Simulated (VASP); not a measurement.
# LaBi (P6_3/mmc) in VASP: further runs

The runs below take LaBi through single point, with LDA, PBE.

Program: VASP 6.6.1. These are calculated values, not measurements. Logs are shortened: lines on timing, memory, paths and dates and some standing lists are left out, and cuts for length are marked.

**1. The cell of the first run**

The structure is hexagonal, space group P6_3/mmc (No. 194). The conventional cell has a = 5.640 Å, b = 5.640 Å, c = 6.594 Å, α = 90.00°, β = 90.00°, γ = 120.00°. Within 4.3 Å of La (site symmetry -6m2) lie 5 Bi at 3.26 to 3.30 Å. Bi (site symmetry -6m2) has 5 La at 3.26 to 3.30 Å within 4.3 Å.

**2. Single point, LDA**

The input, INCAR:

```
PREC = Accurate
ENCUT = 500
EDIFF = 1E-6
ISMEAR = -1
SIGMA = 0.02
LREAL = False
LASPH = True
NELM = 200
ALGO = Normal
ISIF = 2
LWAVE = False
LCHARG = True
GGA = CA
LELF = True
LVHAR = True
NBANDS = 34
GGA_COMPAT = False
LMAXMIX = 6
```

The input, KPOINTS:

```
regular mesh
0
Gamma
  3 3 2
```

The input, POSCAR:

```
LaBi
1.0
    5.6396865427      0.0000000000      0.0000000000
   -2.8198432714      4.8841118153      0.0000000000
    0.0000000000      0.0000000000      6.5939480432
La Bi
2 2
Direct
    0.3333333333      0.6666666667     -0.0625000000
    0.6666666667      0.3333333333      0.4375000000
    0.3333333333      0.6666666667      0.4375000000
    0.6666666667      0.3333333333      0.9375000000
```

Potentials or basis: VASP PAW LDA potentials, release 64 (La, Bi_d).

Run with:

```
$ cat potpaw_LDA.64/La/POTCAR potpaw_LDA.64/Bi_d/POTCAR > POTCAR
$ mpirun -np 1 vasp_std > vasp.out
```

OUTCAR:

```text
PREC = Accurate
   ENCUT = 500
   EDIFF = 1E-6
   ISMEAR = -1
   LREAL = False
   LASPH = True
   NELM = 200
   ISIF = 2
   GGA = CA

 ion  position               nearest neighbor table
   1  0.333  0.667  0.938-   4 3.26   4 3.26   4 3.26   3 3.30   3 3.30
   2  0.667  0.333  0.438-   3 3.26   3 3.26   3 3.26   4 3.30   4 3.30
   3  0.333  0.667  0.438-   2 3.26   2 3.26   2 3.26   1 3.30   1 3.30
   4  0.667  0.333  0.938-   1 3.26   1 3.26   1 3.26   2 3.30   2 3.30

  LATTYP: Found a hexagonal cell.
 ALAT       =     5.6396865427
 C/A-ratio  =     1.1692047055

  Lattice vectors:

 A1 = (   5.6396865427,   0.0000000000,   0.0000000000)
 A2 = (  -2.8198432714,   4.8841118153,   0.0000000000)
 A3 = (   0.0000000000,   0.0000000000,   6.5939480432)

Analysis of symmetry for initial positions (statically):
=====================================================================
 Subroutine PRICEL returns:
 Original cell was already a primitive cell.

 Routine SETGRP: Setting up the symmetry group for a
 hexagonal supercell.

 Subroutine GETGRP returns: Found 24 space group operations
 (whereof  6 operations were pure point group operations)
 out of a pool of 24 trial point group operations.

The static configuration has the point symmetry C_3v.
 The point group associated with its full space group is D_6h.

Analysis of symmetry for dynamics (positions and initial velocities):
=====================================================================
 Subroutine PRICEL returns:
 Original cell was already a primitive cell.

 Routine SETGRP: Setting up the symmetry group for a
 hexagonal supercell.

 Subroutine GETGRP returns: Found 24 space group operations
 (whereof  6 operations were pure point group operations)
 out of a pool of 24 trial point group operations.

The dynamic configuration has the point symmetry C_3v.
 The point group associated with its full space group is D_6h.

 Subroutine INISYM returns: Found 24 space group operations
 (whereof  6 operations are pure point group operations),
 and found     1 'primitive' translations

----------------------------------------------------------------------------------------

                                     Primitive cell

  volume of cell :     181.6294

  direct lattice vectors                    reciprocal lattice vectors
     5.639686543  0.000000000  0.000000000     0.177314819  0.102372759  0.000000000
    -2.819843271  4.884111815  0.000000000     0.000000000  0.204745517  0.000000000
     0.000000000  0.000000000  6.593948043     0.000000000  0.000000000  0.151654213

  length of vectors
     5.639686543  5.639686543  6.593948043     0.204745517  0.204745517  0.151654213

  position of ions in fractional coordinates (direct lattice)
     0.333333333  0.666666667  0.937500000
     0.666666667  0.333333333  0.437500000
     0.333333333  0.666666667  0.437500000
     0.666666667  0.333333333  0.937500000

  ion indices of the primitive-cell ions
   primitive index   ion index
                 1           1
                 2           2
                 3           3
                 4           4

----------------------------------------------------------------------------------------

 KPOINTS: regular mesh

Automatic generation of k-mesh.
 Grid dimensions read from file:
 generate k-points for:    3    3    2

 Generating k-lattice:

  Cartesian coordinates                     Fractional coordinates (reciprocal lattice)
     0.059104940  0.034124253  0.000000000     0.333333333  0.000000000  0.000000000
     0.000000000  0.068248506  0.000000000     0.000000000  0.333333333  0.000000000
     0.000000000  0.000000000  0.075827106     0.000000000  0.000000000  0.500000000

  Length of vectors
     0.068248506  0.068248506  0.075827106

  Shift w.r.t. Gamma in fractional coordinates (k-lattice)
     0.000000000  0.000000000  0.000000000

 Subroutine IBZKPT returns following result:
 ===========================================

 Found      6 irreducible k-points:

 Following reciprocal coordinates:
            Coordinates               Weight
  0.000000  0.000000  0.000000      1.000000
  0.333333  0.000000  0.000000      6.000000
  0.333333  0.333333  0.000000      2.000000
  0.000000  0.000000  0.500000      1.000000
  0.333333  0.000000  0.500000      6.000000
  0.333333  0.333333  0.500000      2.000000
   k-points           NKPTS =      6   k-points in BZ     NKDIM =      6   number of bands    NBANDS=     34
   number of dos      NEDOS =    301   number of ions     NIONS =      4
   total plane-waves  NPLWV =  84672
   dimension x,y,z NGX =    42 NGY =   42 NGZ =   48
   dimension x,y,z NGXF=    84 NGYF=   84 NGZF=   96
   ions per type =               2   2
   NGX,Y,Z   is equivalent  to a cutoff of  12.38, 12.38, 12.10 a.u.
   NGXF,Y,Z  is equivalent  to a cutoff of  24.76, 24.76, 24.20 a.u.
 SYSTEM =  unknown system
   PREC   = accura    normal or accurate (medium, high low for compatibility)
   ISTART =      0    job   : 0-new  1-cont  2-samecut
   ICHARG =      2    charge: 1-file 2-atom 10-const
   ISPIN  =      1    spin polarized calculation?
   LNONCOLLINEAR =      F non collinear calculations
   LSORBIT =      F    spin-orbit coupling
   LASPH  =      T    aspherical Exc in radial PAW
   ENCUT  =  500.0 eV  36.75 Ry    6.06 a.u.  10.28 10.28 12.02*2*pi/ulx,y,z
   NELM   =    200;   NELMIN=  2; NELMDL= -5     # of ELM steps
   EDIFF  = 0.1E-05   stopping-criterion for ELM
   LREAL  =      F    real-space projection
   EDIFFG = 0.1E-04   stopping-criterion for IOM
   NSW    =      0    number of steps for IOM
   IBRION =     -1    ionic relax: 0-MD 1-quasi-New 2-CG
   NFREE  =      0    steps in history (QN), initial steepest desc. (CG)
   ISIF   =      2    stress and relaxation
   ISYM   =      2    0-nonsym 1-usesym 2-fastsym
   POTIM  = 0.5000    time-step for ionic-motion
   TEBEG  =    0.0;   TEEND  =   0.0 temperature during run
   PSTRESS=    0.0 pullay stress
   NELECT =      52.0000    total number of electrons
   NUPDOWN=      -1.0000    fix difference up-down
   EMIN   =  10.00;   EMAX   =-10.00  energy-range for DOS
   EFERMI =   0.00;   METHOD = LEGACY
   ISMEAR =    -1;   SIGMA  =   0.02  broadening in eV -4-tet -1-fermi 0-gaus
   EFERMI_NEDOS =   21; number of points for ismear=-14 and -15
   IALGO  =     38    algorithm
   IMIX   =      4    mixing-type and parameters
     AMIX     =   0.40;   BMIX     =  1.00
     AMIX_MAG =   1.60;   BMIX_MAG =  1.00
  volume/ion in A,a.u.               =      45.41       306.42
  Fermi-wavevector in a.u.,A,eV,Ry     =   1.078981  2.038979 15.839911  1.164201
  Thomas-Fermi vector in A             =   2.214934
   LORBIT       =      0    0 simple, 1 ext, 2 COOP (PROOUT), +10 PAW based schemes
   GGA     = CA    functional components
   LHFCALC =     F    Hartree Fock is set to
   AEXX    =    0.0000 exact exchange contribution
   IVDW    =     0    specifies the selected vdW correction
   LEPSILON=     F    determine dielectric tensor
   LRPA    =     F    only Hartree local field effects (RPA)
 non-spin polarized calculation
  energy-cutoff  :      500.00
  volume of cell :      181.63
 maximum number of plane-waves:      4626
 NGX is ok and might be reduce to    42
   NGX = 21   NGY = 21   NGZ = 25

 number of electron      51.9999989 magnetization

 Free energy of the ion-electron system (eV)
  ---------------------------------------------------
  ext. energy  EPLUGINS =         0.00000000
  ---------------------------------------------------
  free energy    TOTEN  =       -23.10368657 eV

  energy without entropy =      -23.09960567  energy(sigma->0) =      -23.10164612

 E-fermi :   4.5917     XC(G=0):  -8.5279

 val. band max:        4.3400040736   @ k =   0.3333   0.3333   0.0000
 cond. band min:       4.5994461651   @ k =   0.3333   0.3333   0.0000
 fundamental gap:      0.2594420915
 Fermi energy:         4.5917485713

 k-point     1 :       0.0000    0.0000    0.0000
  band No.  band energies     occupation
      1     -28.4562      2.00000
      2     -28.4419      2.00000
      3     -17.1507      2.00000
      4     -17.1404      2.00000
      5     -17.1116      2.00000
      6     -17.1116      2.00000
[... 26 lines left out ...]
     33       5.9872      0.00000
     34       6.0162      0.00000

 k-point     2 :       0.3333    0.0000    0.0000
  band No.  band energies     occupation
      1     -28.4525      2.00000
      2     -28.4442      2.00000
      3     -17.1534      2.00000
      4     -17.1481      2.00000
      5     -17.1083      2.00000
      6     -17.1059      2.00000
[... 26 lines left out ...]
     33       5.9946      0.00000
     34       6.0059      0.00000

 k-point     3 :       0.3333    0.3333    0.0000
  band No.  band energies     occupation
      1     -28.4480      2.00000
      2     -28.4480      2.00000
      3     -17.1527      2.00000
      4     -17.1527      2.00000
      5     -17.1061      2.00000
      6     -17.1025      2.00000
[... 26 lines left out ...]
     33       5.9579      0.00000
     34       6.0376      0.00000

 k-point     4 :       0.0000    0.0000    0.5000
  band No.  band energies     occupation
      1     -28.4483      2.00000
      2     -28.4483      2.00000
      3     -17.1628      2.00000
      4     -17.1628      2.00000
      5     -17.1128      2.00000
      6     -17.1128      2.00000
[... 26 lines left out ...]
     33       6.0204      0.00000
     34       6.0464      0.00000

 k-point     5 :       0.3333    0.0000    0.5000
  band No.  band energies     occupation
      1     -28.4477      2.00000
      2     -28.4477      2.00000
      3     -17.1678      2.00000
      4     -17.1678      2.00000
      5     -17.1084      2.00000
      6     -17.1084      2.00000
[... 26 lines left out ...]
     33       5.9938      0.00000
     34       6.0372      0.00000

 k-point     6 :       0.3333    0.3333    0.5000
  band No.  band energies     occupation
      1     -28.4473      2.00000
      2     -28.4473      2.00000
      3     -17.1698      2.00000
      4     -17.1698      2.00000
      5     -17.1051      2.00000
      6     -17.1051      2.00000
[... 26 lines left out ...]
     33       5.9605      0.00000
     34       5.9699      0.00000

------------------------ aborting loop because EDIFF is reached ----------------------------------------

  FORCE on cell =-STRESS in cart. coord.  units (eV):
  Direction    XX          YY          ZZ          XY          YZ          ZX
  --------------------------------------------------------------------------------------
  -------------------------------------------------------------------------------------
  Total       -2.7356149     -2.7356149     -2.9239881      0.0000000     -0.0000000      0.0000000
  in kB      -24.1312303    -24.1312303    -25.7928956      0.0000000     -0.0000000      0.0000000
  external PRESSURE =     -24.6851187 kB  Pullay stress =       0.0000000 kB

 VOLUME and BASIS-vectors are now :
 -----------------------------------------------------------------------------
  energy-cutoff  :      500.00
  volume of cell :      181.63
      direct lattice vectors                 reciprocal lattice vectors
     5.639686543  0.000000000  0.000000000     0.177314819  0.102372759  0.000000000
    -2.819843271  4.884111815  0.000000000     0.000000000  0.204745517  0.000000000
     0.000000000  0.000000000  6.593948043     0.000000000  0.000000000  0.151654213

 POSITION                                       TOTAL-FORCE (eV/Angst)
 -----------------------------------------------------------------------------------
     -0.00000      3.25607      6.18183         0.000000     -0.000000      0.000000
      2.81984      1.62804      2.88485        -0.000000      0.000000      0.000000
     -0.00000      3.25607      2.88485        -0.000000      0.000000     -0.000000
      2.81984      1.62804      6.18183         0.000000     -0.000000      0.000000
 -----------------------------------------------------------------------------------
    total drift:                               -0.000001      0.000000      0.000000

  FREE ENERGIE OF THE ION-ELECTRON SYSTEM (eV)
  ---------------------------------------------------
  free  energy   TOTEN  =       -23.1036865697 eV

  energy  without entropy=      -23.0996056696  energy(sigma->0) =      -23.10164612
```

Run time: 42 s. Hardware: 1 thread of Intel Xeon (Emerald Rapids), shared host; peak memory 0.23 GiB.

Results:

```yaml
Free_energy: -23.1037 eV
Pressure: -2.5 GPa
Band_gap_on_the_k_mesh: zero (bands 26 and 27 overlap by 0.02 eV)
```

Stress tensor (GPa, compression positive):
```
-2.41  0.00  0.00
 0.00 -2.41  0.00
 0.00  0.00 -2.58
```

Caveat: the k points lie up to 0.48 Å⁻¹ apart; the structure was generated, so it needn't be the stable form of LaBi; spin-orbit coupling is left out, which moves the levels of the heavy elements.

**3. Single point, PBE**

The input, INCAR:

```
  ALGO = Normal
  EDIFF = 1E-6
  ENCUT = 500
  GGA = PE
  GGA_COMPAT = F
  ISIF = 2
  ISMEAR = -1
  LASPH = T
  LCHARG = F
  LMAXMIX = 6
  LREAL = F
  LWAVE = F
  NBANDS = 34
  NELM = 200
  PREC = Accurate
  SIGMA = 0.02
```

The input, KPOINTS:

```
k-points
0
Gamma
  6 6 2
```

POSCAR is that of step 2.

Potentials or basis: VASP PAW PBE potentials, release 64 (La, Bi_d).

Run with:

```
$ cat potpaw_PBE.64/La/POTCAR potpaw_PBE.64/Bi_d/POTCAR > POTCAR
$ mpirun -np 1 vasp_std > vasp.out
```

It took 94 s on 1 thread of Intel Xeon (Emerald Rapids), shared host; peak memory 0.31 GiB.

Results (log left out):

```
Free energy            : -20.6861 eV
Pressure               : 0.2 GPa
Band gap on the k mesh : zero (bands 26 and 27 overlap by 0.06 eV)
```

Stress tensor (GPa, compression positive):
```
0.08 0.00 0.00
0.00 0.08 0.00
0.00 0.00 0.46
```

Levels at points of the mesh, in eV from the Fermi level:
| k point | band 24 | band 25 | band 26 | band 27 | band 28 | band 29 |
| --- | --- | --- | --- | --- | --- | --- |
| (0.00, 0.00, 0.00) | -1.54 | -1.43 | 0.06 | 0.70 | 0.70 | 0.95 |
| (0.50, 0.00, 0.00) | -1.21 | -1.05 | -0.54 | 0.39 | 1.01 | 1.07 |
| (0.00, 0.00, 0.50) | -1.79 | -1.79 | -1.79 | 1.32 | 1.32 | 1.40 |
| (0.50, 0.00, 0.50) | -1.46 | -1.20 | -1.20 | 1.23 | 1.23 | 1.39 |

Caveat: the k points lie up to 0.48 Å⁻¹ apart; the structure was generated, so it needn't be the stable form of LaBi; spin-orbit coupling is left out, which moves the levels of the heavy elements.

**4. Single point, LDA**

The input, INCAR:

```
SYSTEM = LaBi
PREC = Accurate
ENCUT = 500
EDIFF = 1E-6
ISMEAR = -1
SIGMA = 0.02
LREAL = .FALSE.
LASPH = .TRUE.
NELM = 200
ALGO = Normal
ISIF = 2
LWAVE = .FALSE.
LCHARG = .FALSE.
NBANDS = 34
GGA_COMPAT = .FALSE.
LMAXMIX = 6
```

The input, KPOINTS:

```
Automatic mesh
0
G
  6 6 4
  0 0 0
```

POSCAR is that of step 3.

Potentials or basis: VASP PAW LDA potentials, release 64 (La, Bi_d).

Run with:

```
$ cat potpaw_LDA.64/La/POTCAR potpaw_LDA.64/Bi_d/POTCAR > POTCAR
$ mpirun -np 1 vasp_std > vasp.out
```

It took 1.8 min on 1 thread of Intel Xeon (Emerald Rapids), shared host; peak memory 0.3 GiB.

Results (log left out):

```yaml
Free_energy: -23.2422 eV
Pressure: -2.4 GPa
Band_gap_on_the_k_mesh: zero (bands 26 and 27 overlap by 0.04 eV)
```

Stress tensor (GPa, compression positive):
```
-2.17  0.00  0.00
 0.00 -2.17  0.00
 0.00  0.00 -3.00
```

Levels at points of the mesh, in eV from the Fermi level:
```
           k point  band 22  band 23  band 24  band 25  band 26  band 27  band 28  band 29  band 30  band 31
(0.00, 0.00, 0.00)    -1.62    -1.54    -1.54    -1.37     0.05     0.69     0.69     0.83     1.30     1.32
(0.50, 0.00, 0.00)    -1.49    -1.18    -1.16    -1.02    -0.53     0.40     0.95     0.98     1.34     1.36
(0.00, 0.00, 0.50)    -2.14    -1.77    -1.77    -1.77    -1.77     1.17     1.18     1.25     1.25     1.25
(0.50, 0.00, 0.50)    -2.73    -1.44    -1.44    -1.17    -1.17     1.13     1.13     1.25     1.25     1.32
```

Caveat: the structure was generated, so it needn't be the stable form of LaBi; spin-orbit coupling is left out, which moves the levels of the heavy elements.

**5. Overview**

| level | potentials or basis | k mesh | gap on the mesh (eV) | pressure (GPa) |
| --- | --- | --- | --- | --- |
| LDA | VASP PAW LDA potentials, release 64 (La, Bi_d) | 3 × 3 × 2 | none | -2.5 |
| PBE | VASP PAW PBE potentials, release 64 (La, Bi_d) | 6 × 6 × 2 | none | 0.2 |
| LDA | VASP PAW LDA potentials, release 64 (La, Bi_d) | 6 × 6 × 4 | none | -2.4 |

Alike in all rows: task single point; no spin polarisation; cell as given; cutoff (eV) 500; smearing fermi-dirac 0.02 eV.

Caveats: some runs use coarse meshes; the structure was generated, so it needn't be the stable form of LaBi; spin-orbit coupling is left out, which moves the levels of the heavy elements.

Total energies depend on the potentials used, so only differences within one code and one set of settings carry meaning.

The gap in the log of VASP goes by the Fermi energy; the results here count the filled bands.